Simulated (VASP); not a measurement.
Computed with LDA (Ceperley-Alder, Perdew-Zunger), VASP's LDA PAW potentials (set 64) (plane waves; VASP).

VASP input:

### KPOINTS
```
kpoints
0
G
  11 11 11
0 0 0
```

File POSCAR:
```
HgTe
1
   -0.0000000000     2.9192872577     2.9192872577
    2.9192872577     0.0000000000     2.9192872577
    2.9192872577     2.9192872577     0.0000000000
Hg Te
1 1
Direct
  0.0000000000   0.0000000000   0.0000000000
  0.2500000000   0.2500000000   0.2500000000
```

INCAR:
```
# general
SYSTEM   =  HgTe
PREC     =  Accurate
ENCUT    =  500   # plane-wave cut-off (eV)
LREAL    =  .FALSE.
LASPH    =  .TRUE.

# electronic loop
EDIFF    =  1E-6
NELM     =  100   # most electronic steps
ALGO     =  Normal   # blocked Davidson
LMAXMIX  =  6   # l cut-off of mixed one-centre charges

# smearing
ISMEAR   =  1   # Methfessel-Paxton
SIGMA    =  0.1   # width (eV)

# ions
IBRION   =  2   # conjugate gradients
NSW      =  40   # most ionic steps
ISIF     =  3   # ions, shape and volume
EDIFFG   =  -0.02   # ionic stop
PSTRESS  =  300   # kbar

# output
LWAVE    =  .FALSE.
LCHARG   =  .FALSE.
```

POTCAR, in this order: Hg Te (LDA.64 set). Program: vasp_std.

What VASP printed:

**OUTCAR**
```
 ion  position               nearest neighbor table
   1  0.000  0.000  0.000-   2 2.53   2 2.53   2 2.53   2 2.53
   2  0.250  0.250  0.250-   1 2.53   1 2.53   1 2.53   1 2.53
  LATTYP: Found a face centered cubic cell.
 ALAT       =     5.8385745154
 Subroutine PRICEL returns:
 Original cell was already a primitive cell.
 Subroutine GETGRP returns: Found 24 space group operations
The static configuration has the point symmetry T_d .
The dynamic configuration has the point symmetry T_d .
 Subroutine INISYM returns: Found 24 space group operations
 Subroutine IBZKPT returns following result:
 Found     56 irreducible k-points:

 Following reciprocal coordinates:
            Coordinates               Weight
  0.000000  0.000000  0.000000      1.000000
  0.090909  0.000000  0.000000      8.000000
  0.181818  0.000000  0.000000      8.000000
  0.272727  0.000000  0.000000      8.000000
  0.363636  0.000000  0.000000      8.000000
  0.454545  0.000000  0.000000      8.000000
  0.090909  0.090909  0.000000      6.000000
  0.181818  0.090909  0.000000     24.000000
  0.272727  0.090909  0.000000     24.000000
  0.363636  0.090909  0.000000     24.000000
  0.454545  0.090909  0.000000     24.000000
 -0.454545  0.090909  0.000000     24.000000
 -0.363636  0.090909  0.000000     24.000000
 -0.272727  0.090909  0.000000     24.000000
 -0.181818  0.090909  0.000000     24.000000
 -0.090909  0.090909  0.000000     12.000000
  0.181818  0.181818  0.000000      6.000000
  0.272727  0.181818  0.000000     24.000000
  0.363636  0.181818  0.000000     24.000000
  0.454545  0.181818  0.000000     24.000000
 -0.454545  0.181818  0.000000     24.000000
 -0.363636  0.181818  0.000000     24.000000
 -0.272727  0.181818  0.000000     24.000000
 -0.181818  0.181818  0.000000     12.000000
  0.272727  0.272727  0.000000      6.000000
  0.363636  0.272727  0.000000     24.000000
  0.454545  0.272727  0.000000     24.000000
 -0.454545  0.272727  0.000000     24.000000
 -0.363636  0.272727  0.000000     24.000000
 -0.272727  0.272727  0.000000     12.000000
  0.363636  0.363636  0.000000      6.000000
  0.454545  0.363636  0.000000     24.000000
 -0.454545  0.363636  0.000000     24.000000
 -0.363636  0.363636  0.000000     12.000000
  0.454545  0.454545  0.000000      6.000000
 -0.454545  0.454545  0.000000     12.000000
  0.272727  0.181818  0.090909     24.000000
  0.363636  0.181818  0.090909     48.000000
  0.454545  0.181818  0.090909     48.000000
 -0.454545  0.181818  0.090909     48.000000
   k-points           NKPTS =     56   k-points in BZ     NKDIM =     56   number of bands    NBANDS=     13
   number of dos      NEDOS =    301   number of ions     NIONS =      2
   total plane-waves  NPLWV =  27000
   dimension x,y,z NGX =    30 NGY =   30 NGZ =   30
   dimension x,y,z NGXF=    60 NGYF=   60 NGZF=   60
   ions per type =               1   1
   PREC   = accura    normal or accurate (medium, high low for compatibility)
   ISTART =      0    job   : 0-new  1-cont  2-samecut
   ICHARG =      2    charge: 1-file 2-atom 10-const
   ISPIN  =      1    spin polarized calculation?
   LNONCOLLINEAR =      F non collinear calculations
   LSORBIT =      F    spin-orbit coupling
   INIWAV =      1    electr: 0-lowe 1-rand  2-diag
   ENCUT  =  500.0 eV  36.75 Ry    6.06 a.u.   7.53  7.53  7.53*2*pi/ulx,y,z
   NELM   =    100;   NELMIN=  2; NELMDL= -5     # of ELM steps
   EDIFF  = 0.1E-05   stopping-criterion for ELM
   LREAL  =      F    real-space projection
   NLSPLINE    = F    spline interpolate recip. space projectors
   LMAXMIX     =    6 max onsite mixed and CHGCAR
...
```

File OSZICAR:
```
       N       E                     dE             d eps       ncg     rms          rms(c)
DAV:   1     0.113186068715E+03    0.11319E+03   -0.84570E+03  1464   0.121E+03
DAV:   2    -0.100237846667E+00   -0.11329E+03   -0.10792E+03  1541   0.282E+02
DAV:   3    -0.413737561195E+01   -0.40371E+01   -0.40062E+01  1796   0.556E+01
DAV:   4    -0.417380876252E+01   -0.36433E-01   -0.36431E-01  1886   0.502E+00
DAV:   5    -0.417409394728E+01   -0.28518E-03   -0.28518E-03  1826   0.340E-01    0.157E+01
DAV:   6    -0.387534198268E+01    0.29875E+00   -0.62376E-01  1676   0.132E+01    0.110E+01
DAV:   7    -0.384047693137E+01    0.34865E-01   -0.20301E-01  1676   0.408E+00    0.240E+00
DAV:   8    -0.383613927787E+01    0.43377E-02   -0.28264E-02  1536   0.253E+00    0.969E-01
DAV:   9    -0.383579369116E+01    0.34559E-03   -0.18824E-03  1611   0.428E-01    0.274E-01
DAV:  10    -0.383577283377E+01    0.20857E-04   -0.12773E-04  1781   0.111E-01    0.637E-02
DAV:  11    -0.383577246643E+01    0.36734E-06   -0.21414E-05  1575   0.580E-02    0.228E-02
DAV:  12    -0.383577170340E+01    0.76303E-06   -0.30132E-06  1523   0.230E-02
   1 F= 0.54811225E+01 E0= 0.54811318E+01  d E =0.548112E+01
```

File OUTCAR:
```
------------------------ aborting loop because EDIFF is reached ----------------------------------------
  FORCE on cell =-STRESS in cart. coord.  units (eV):
  Direction    XX          YY          ZZ          XY          YZ          ZX
  --------------------------------------------------------------------------------------
  Total        9.3360669      9.3360669      9.3360669      0.0000000      0.0000000     -0.0000000
  in kB      300.6173537    300.6173537    300.6173537      0.0000000      0.0000000     -0.0000000
  external PRESSURE =       0.6173537 kB  Pullay stress =     300.0000000 kB
  volume of cell :       49.76
      direct lattice vectors                 reciprocal lattice vectors
     0.000000000  2.919287258  2.919287258    -0.171274683  0.171274683  0.171274683
     2.919287258  0.000000000  2.919287258     0.171274683 -0.171274683  0.171274683
     2.919287258  2.919287258  0.000000000     0.171274683  0.171274683 -0.171274683
 POSITION                                       TOTAL-FORCE (eV/Angst)
 -----------------------------------------------------------------------------------
      0.00000      0.00000      0.00000         0.000000      0.000000      0.000000
      1.45964      1.45964      1.45964        -0.000000     -0.000000     -0.000000
 -----------------------------------------------------------------------------------
    total drift:                                0.000000      0.000000      0.000000
  FREE ENERGIE OF THE ION-ELECTRON SYSTEM (eV)
  ---------------------------------------------------
  free  energy   TOTEN  =        -3.8357717034 eV

  energy  without entropy=       -3.8357437975  energy(sigma->0) =       -3.83576240
  enthalpy is  TOTEN    =         5.4811224778 eV   P V=        9.3168941812

 reached required accuracy - stopping structural energy minimisation
```
(Selected blocks of OUTCAR.)

**OUTCAR**
```
 val. band max:        6.9019908244   @ k =   0.0000   0.0000   0.0000

 cond. band min:       7.4876759463   @ k =   0.4545   0.0000   0.0000


 Fermi energy:         6.9203407893

 k-point     1 :       0.0000    0.0000    0.0000
  band No.  band energies     occupation
      1      -7.9839      2.00000
      2      -2.8681      2.00000
      3      -2.8681      2.00000
      4      -2.8681      2.00000
      5      -1.8889      2.00000
      6      -1.8889      2.00000
      7       6.8491      1.92797
      8       6.9020      1.30486
      9       6.9020      1.30486
     10       6.9020      1.30486
     11      10.3032      0.00000
     12      10.3032      0.00000
     13      10.3032      0.00000

 k-point     2 :       0.0909    0.0000    0.0000
  band No.  band energies     occupation
      1      -7.9121      2.00000
      2      -2.8632      2.00000
      3      -2.8465      2.00000
      4      -2.8465      2.00000
      5      -1.8933      2.00000
      6      -1.8933      2.00000
      7       5.4611      2.00000
      8       6.7014      2.00828
      9       6.7014      2.00828
     10       7.7164     -0.00000
     11      10.3474      0.00000
     12      10.5243      0.00000
     13      10.5243      0.00000

 k-point     3 :       0.1818    0.0000    0.0000
  band No.  band energies     occupation
      1      -7.7122      2.00000
      2      -2.8241      2.00000
      3      -2.7909      2.00000
      4      -2.7909      2.00000
      5      -1.9002      2.00000
      6      -1.9002      2.00000
      7       3.7881      2.00000
      8       6.2479      2.00000
      9       6.2479      2.00000
     10       7.8545     -0.00000
     11      10.9797      0.00000
     12      10.9797      0.00000
     13      11.0132      0.00000

 k-point     4 :       0.2727    0.0000    0.0000
  band No.  band energies     occupation
      1      -7.4333      2.00000
      2      -2.7256      2.00000
      3      -2.7256      2.00000
...
```

Unless said otherwise, spin-orbit coupling is left out, though it shifts the bands of the heavy elements here.

The compound is HgTe in the zinc blende structure. It was relaxed first under an external pressure of 30 GPa. The cell is hypothetical at this pressure: real HgTe leaves zinc blende for denser phases at far lower pressure, but the relaxation keeps the starting symmetry. The printed band edges don't mark a gap: the threefold level at Γ is partly filled, so the run is gapless.
